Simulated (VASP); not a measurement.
Data:

```
CELL_PARAMETERS angstrom
      0.00000     2.67767     2.67767
      2.67767     0.00000     2.67767
      2.67767     2.67767     0.00000
ATOMIC_POSITIONS crystal
  Zn 0.00000 0.00000 0.00000
  S  0.25000 0.25000 0.25000
```

Computed with PBEsol GGA, VASP's PBE PAW potentials (set 64) (plane waves; VASP). Run with 480 eV cut-off, 8×8×8 Γ-centred mesh, Gaussian smearing of 0.050 eV, potentials Zn S.

Each row applies one change to this cell, which was relaxed at other settings and keeps the small stress of the first row; at a fixed cut-off the stress holds a Pulay part, so it need not integrate to ΔE exactly. In the shear rows the atoms keep their fractional coordinates and aren't relaxed, so the shear stress is the clamped-ion one, larger than with relaxed atoms. Stress is in GPa, positive when the cell is compressed; gaps are those on the k-mesh, and 0.00 means metallic.

```tsv
change	ΔE (meV/atom)	σxx	σyy	σzz	largest shear component, with its sign (GPa)	gap (eV)
none	0.0	0.22	0.22	0.22	0.00	2.10
shear strain γ_yz = -3.0 %	4.0	0.31	0.35	0.35	2.23	2.03
shear strain γ_xy = -3.0 %	4.0	0.35	0.35	0.31	2.23	2.03
shear strain γ_yz = -0.5 %	0.1	0.22	0.23	0.23	0.37	2.09
isotropic strain of +4.0 %	…	…	…	…	…	…
biaxial strain of +3.0 % in the yz plane	15.4	-3.11	-4.34	-4.34	0.00	1.77
uniaxial strain of -3.0 % along z	…	…	…	…	…	…
```

Question: Fill in the missing entries.

Answer: 
- isotropic strain of +4.0 %, ΔE (meV/atom): 56.0
- isotropic strain of +4.0 %, σxx: -7.00
- isotropic strain of +4.0 %, σyy: -7.00
- isotropic strain of +4.0 %, σzz: -7.00
- isotropic strain of +4.0 %, largest shear component, with its sign (GPa): 0.00
- isotropic strain of +4.0 %, gap (eV): 1.60
- uniaxial strain of -3.0 % along z, ΔE (meV/atom): 7.0
- uniaxial strain of -3.0 % along z, σxx: 2.41
- uniaxial strain of -3.0 % along z, σyy: 2.41
- uniaxial strain of -3.0 % along z, σzz: 3.57
- uniaxial strain of -3.0 % along z, largest shear component, with its sign (GPa): 0.00
- uniaxial strain of -3.0 % along z, gap (eV): 2.16

Failed runs are left out, and for metals the shear rows, which the mesh's noise covers.

The compound is ZnS in the zinc blende structure.
